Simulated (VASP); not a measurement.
All values below come from r2SCAN meta-GGA, VASP's PBE PAW potentials (set 64) (plane waves; VASP).

Gaps are without spin-orbit coupling.

```yaml
volume_per_atom: 21.03 Å^3/atom
band gap (over mesh and band path): 2.19 eV
smallest direct gap (over mesh and band path): 2.19 eV
```

Which relaxed crystal gives these values?
A. BaS2, C2/c (15)
B. CaCd2As2, P-3m1 (164)
C. Zn2SeS, P-4m2 (115)
D. La2O3, P-3m1 (164)

C, Zn2SeS, P-4m2 (115)
